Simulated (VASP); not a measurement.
# GeW in VASP: single point with PBE

Aim: the single point of GeW with PBE.

Everything below comes from runs of VASP 6.6.1. Logs are shortened: lines on timing, memory, paths and dates and some standing lists are left out, and cuts for length are marked.

### Step 1. The cell of the first run

The typed cell holds 8 atoms: a = 3.262 Å, b = 5.846 Å, c = 6.526 Å, α = 90.01°, β = 90.00°, γ = 90.00°.

### Step 2. Single point, PBE

Input file INCAR:

```
PREC = Accurate ; ENCUT = 500
EDIFF = 1E-6 ; ISMEAR = 0
SIGMA = 0.2 ; LREAL = False
LASPH = True ; NELM = 120
ALGO = Normal ; ISIF = 2
LWAVE = False ; LCHARG = True
GGA = PE ; LELF = True
LVHAR = True ; NBANDS = 66
GGA_COMPAT = False
```

Input file KPOINTS:

```
regular mesh
0
Gamma
  6 4 4
```

Input file POSCAR:

```
GeW
1.0
    0.0000701700      3.2619085328      0.0000406797
   -0.0001762546     -0.0002145899      5.8455331416
    6.5257977825      0.0001025358     -0.0005844845
Ge W
4 4
Direct
    0.0000085246      0.3627339653      0.2499959502
   -0.0000293931      0.3627124833      0.7500056265
    0.5000183020      0.6372603895      0.5000008236
    0.4999969098      0.6372961595     -0.0000108555
   -0.0000203600      0.8588002914      0.2499980619
   -0.0000317347      0.8588284014      0.7499865374
    0.5000216135      0.1411689383      0.0000300593
    0.5000361378      0.1411993713      0.4999937965
```

Potentials or basis: VASP PAW PBE potentials, release 64 (Ge_d, W_sv).

Run with:

```sh
cat potpaw_PBE.64/Ge_d/POTCAR potpaw_PBE.64/W_sv/POTCAR > POTCAR
mpirun -np 1 vasp_std > vasp.out
```

OUTCAR:

```text
PREC = Accurate
   ENCUT = 500
   EDIFF = 1E-6
   ISMEAR = 0
   LREAL = False
   LASPH = True
   NELM = 120
   ISIF = 2
   GGA = PE

 ion  position               nearest neighbor table
   1  0.000  0.363  0.250-   7 2.65   7 2.65   8 2.65   8 2.65   3 2.81   3 2.81   4 2.81   4 2.81
                             5 2.90   5 2.95
   2  1.000  0.363  0.750-   8 2.65   8 2.65   7 2.65   7 2.65   4 2.81   4 2.81   3 2.81   3 2.81
                             6 2.90   6 2.95
   3  0.500  0.637  0.500-   6 2.65   5 2.65   6 2.65   5 2.65   1 2.81   1 2.81   2 2.81   2 2.81
                             8 2.90   8 2.95
   4  0.500  0.637  1.000-   5 2.65   5 2.65   6 2.65   6 2.65   2 2.81   2 2.81   1 2.81   1 2.81
                             7 2.90   7 2.95
   5  1.000  0.859  0.250-   4 2.65   4 2.65   3 2.65   3 2.65   8 2.84   7 2.84   7 2.84   8 2.84
                             1 2.90   1 2.95   6 3.26   6 3.26
   6  1.000  0.859  0.750-   3 2.65   4 2.65   3 2.65   4 2.65   7 2.84   8 2.84   7 2.84   8 2.84
                             2 2.90   2 2.95   5 3.26   5 3.26
   7  0.500  0.141  0.000-   1 2.65   1 2.65   2 2.65   2 2.65   6 2.84   5 2.84   5 2.84   6 2.84
                             4 2.90   4 2.95   8 3.26   8 3.26
   8  0.500  0.141  0.500-   2 2.65   1 2.65   2 2.65   1 2.65   5 2.84   6 2.84   5 2.84   6 2.84
                             3 2.90   3 2.95   7 3.26   7 3.26

  LATTYP: Found a simple monoclinic cell.
 ALAT       =     8.7605457103
 B/A-ratio  =     0.3723407926
 C/A-ratio  =     1.5282590260
 COS(beta)  =    -0.9456329221

  Lattice vectors:

 A1 = (   6.5256215279,  -0.0001120541,   5.8449486571)
 A2 = (  -0.0000701700,  -3.2619085328,  -0.0000406797)
 A3 = (  -6.5254452733,   0.0003266440, -11.6904817987)

Analysis of symmetry for initial positions (statically):
=====================================================================
 Subroutine PRICEL returns:
 Original cell was already a primitive cell.

 Routine SETGRP: Setting up the symmetry group for a
 simple monoclinic supercell.

 Subroutine GETGRP returns: Found  1 space group operations
 (whereof  1 operations were pure point group operations)
 out of a pool of  4 trial point group operations.

The static configuration has the point symmetry C_1 .

Analysis of symmetry for dynamics (positions and initial velocities):
=====================================================================
 Subroutine PRICEL returns:
 Original cell was already a primitive cell.

 Routine SETGRP: Setting up the symmetry group for a
[... 124 lines left out ...]
   ISIF   =      2    stress and relaxation
   ISYM   =      2    0-nonsym 1-usesym 2-fastsym
   POTIM  = 0.5000    time-step for ionic-motion
   TEBEG  =    0.0;   TEEND  =   0.0 temperature during run
   PSTRESS=    0.0 pullay stress
   NELECT =     112.0000    total number of electrons
   NUPDOWN=      -1.0000    fix difference up-down
   EMIN   =  10.00;   EMAX   =-10.00  energy-range for DOS
   EFERMI =   0.00;   METHOD = LEGACY
   ISMEAR =     0;   SIGMA  =   0.20  broadening in eV -4-tet -1-fermi 0-gaus
   EFERMI_NEDOS =   21; number of points for ismear=-14 and -15
   IALGO  =     38    algorithm
   IMIX   =      4    mixing-type and parameters
     AMIX     =   0.40;   BMIX     =  1.00
     AMIX_MAG =   1.60;   BMIX_MAG =  1.00
  volume/ion in A,a.u.               =      15.55       104.96
  Fermi-wavevector in a.u.,A,eV,Ry     =   1.580657  2.987009 33.993841  2.498477
  Thomas-Fermi vector in A             =   2.680851
   LORBIT       =      0    0 simple, 1 ext, 2 COOP (PROOUT), +10 PAW based schemes
   GGA     = PE    functional components
   LHFCALC =     F    Hartree Fock is set to
   AEXX    =    0.0000 exact exchange contribution
   IVDW    =     0    specifies the selected vdW correction
   LEPSILON=     F    determine dielectric tensor
   LRPA    =     F    only Hartree local field effects (RPA)
 non-spin polarized calculation
 Gauss-broadening in eV      SIGMA  =   0.20
  energy-cutoff  :      500.00
  volume of cell :      124.43
 maximum number of plane-waves:      3182
 NGX is ok and might be reduce to    24
   NGX = 11   NGY = 21   NGZ = 23

 number of electron     111.9999964 magnetization

 Free energy of the ion-electron system (eV)
  ---------------------------------------------------
  ext. energy  EPLUGINS =         0.00000000
  ---------------------------------------------------
  free energy    TOTEN  =       -69.30211810 eV

  energy without entropy =      -69.25639055  energy(sigma->0) =      -69.27925433

 E-fermi :  10.1487     XC(G=0): -13.0452

 val. band max:       10.1366018781   @ k =   0.3333   0.0000   0.5000
 cond. band min:      10.1541496020   @ k =   0.3333   0.0000   0.2500
 fundamental gap:      0.0175477240
 Fermi energy:        10.1486702325

 k-point     1 :       0.0000    0.0000    0.0000
  band No.  band energies     occupation
      1     -63.8677      2.00000
      2     -63.8249      2.00000
      3     -63.8243      2.00000
      4     -63.7928      2.00000
      5     -28.3385      2.00000
      6     -28.3383      2.00000
[... 1645 lines left out ...]
     65      13.1663      0.00000
     66      13.5301      0.00000

 [... further k-points ...]

------------------------ aborting loop because EDIFF is reached ----------------------------------------

  FORCE on cell =-STRESS in cart. coord.  units (eV):
  Direction    XX          YY          ZZ          XY          YZ          ZX
  --------------------------------------------------------------------------------------
  -------------------------------------------------------------------------------------
  Total        0.2105098      0.1826006      0.1700751     -0.0060195      0.0051753      0.0178150
  in kB        2.7105250      2.3511657      2.1898871     -0.0775075      0.0666366      0.2293858
  external PRESSURE =       2.4171926 kB  Pullay stress =       0.0000000 kB

 VOLUME and BASIS-vectors are now :
 -----------------------------------------------------------------------------
  energy-cutoff  :      500.00
  volume of cell :      124.43
      direct lattice vectors                 reciprocal lattice vectors
     0.000070170  3.261908533  0.000040680    -0.000004816  0.306568989  0.000011254
    -0.000176255 -0.000214590  5.845533142     0.000015322 -0.000002134  0.171070795
     6.525797782  0.000102536 -0.000584484     0.153237970 -0.000003297  0.000004620

 POSITION                                       TOTAL-FORCE (eV/Angst)
 -----------------------------------------------------------------------------------
      1.63136     -0.00002      2.12023         0.000564      0.000331      0.012582
      4.89439      3.26181      2.11985         0.000809      0.001380      0.012053
      3.26283      1.63093      3.72485        -0.000255     -0.001054     -0.011100
      6.52565      1.63091      3.72477        -0.000358     -0.000429     -0.012473
      1.63136      3.26168      5.02004         0.001673      0.001465      0.004924
      4.89418      3.26170      5.01991         0.000908      0.002037      0.003113
      0.00021      1.63099      0.82523        -0.003443     -0.001553     -0.003392
      3.26287      1.63109      0.82511         0.000103     -0.002178     -0.005707
 -----------------------------------------------------------------------------------
    total drift:                               -0.000062     -0.000006      0.000017

  FREE ENERGIE OF THE ION-ELECTRON SYSTEM (eV)
  ---------------------------------------------------
  free  energy   TOTEN  =       -69.3021181004 eV

  energy  without entropy=      -69.2563905521  energy(sigma->0) =      -69.27925433
```

OSZICAR:

```text
N       E                     dE             d eps       ncg     rms          rms(c)
DAV:   1     0.162364659527E+04    0.16236E+04   -0.52801E+04  8938   0.414E+03
DAV:   2     0.198909349587E+03   -0.14247E+04   -0.13854E+04  6952   0.111E+03
DAV:   3    -0.499432081989E+02   -0.24885E+03   -0.23695E+03  7186   0.277E+02
DAV:   4    -0.716263306337E+02   -0.21683E+02   -0.20687E+02  8504   0.779E+01
DAV:   5    -0.723267229782E+02   -0.70039E+00   -0.69228E+00  8528   0.152E+01    0.387E+01
DAV:   6    -0.697778368796E+02    0.25489E+01   -0.88387E+00  8620   0.121E+01    0.136E+01
DAV:   7    -0.693598463124E+02    0.41799E+00   -0.20929E+00  8330   0.819E+00    0.369E+00
DAV:   8    -0.693115324753E+02    0.48314E-01   -0.27043E-01  8110   0.270E+00    0.731E-01
DAV:   9    -0.693031586992E+02    0.83738E-02   -0.45892E-02  8470   0.144E+00    0.262E-01
DAV:  10    -0.693021887946E+02    0.96990E-03   -0.99700E-03  8542   0.111E+00    0.149E-01
DAV:  11    -0.693021288570E+02    0.59938E-04   -0.12356E-03  9260   0.370E-01    0.886E-02
DAV:  12    -0.693021131497E+02    0.15707E-04   -0.35770E-04  9232   0.258E-01    0.254E-02
DAV:  13    -0.693021178885E+02   -0.47388E-05   -0.58090E-05  9138   0.832E-02    0.136E-02
DAV:  14    -0.693021181004E+02   -0.21193E-06   -0.96671E-06  8048   0.319E-02
   1 F= -.69302118E+02 E0= -.69279254E+02  d E =-.457275E-01
```

Wall time 4.7 min (1 thread of Oxide Virtual Turin-like, shared host); peak memory 0.39 GiB.

What came out:

```
Free energy            : -69.3021 eV
Pressure               : 0.2 GPa
Largest force          : 0.013 eV/Å
Band gap on the k mesh : zero (bands 56 and 57 overlap by 0.46 eV)
```

Forces in eV/Å, atoms in the order of the input:
```
Ge   0.001  0.000  0.013
Ge   0.001  0.001  0.012
Ge   0.000 -0.001 -0.011
Ge   0.000  0.000 -0.012
W    0.002  0.001  0.005
W    0.001  0.002  0.003
W   -0.003 -0.002 -0.003
W    0.000 -0.002 -0.006
```

Levels at points of the mesh, in eV from the Fermi level:
```csv
k point,band 54,band 55,band 56,band 57,band 58,band 59
"(0.00, 0.00, 0.00)",-0.61,-0.04,0.40,0.40,1.09,1.09
"(0.50, 0.00, 0.00)",-2.00,-0.61,-0.61,0.89,0.89,1.09
"(0.00, 0.50, 0.00)",-0.85,-0.54,-0.54,-0.03,0.36,1.94
"(0.50, 0.50, 0.00)",-0.91,-0.54,-0.53,1.93,1.93,2.49
"(0.00, 0.00, 0.50)",-1.21,-0.48,-0.48,0.52,0.52,0.60
"(0.50, 0.00, 0.50)",-1.42,-1.42,-1.42,0.91,0.91,0.91
"(0.00, 0.50, 0.50)",-1.05,-0.34,-0.34,0.92,0.93,1.40
"(0.50, 0.50, 0.50)",-1.97,-1.97,-1.97,1.85,1.85,1.85
```

Caveat: spin-orbit coupling is left out, which moves the levels of the heavy elements.
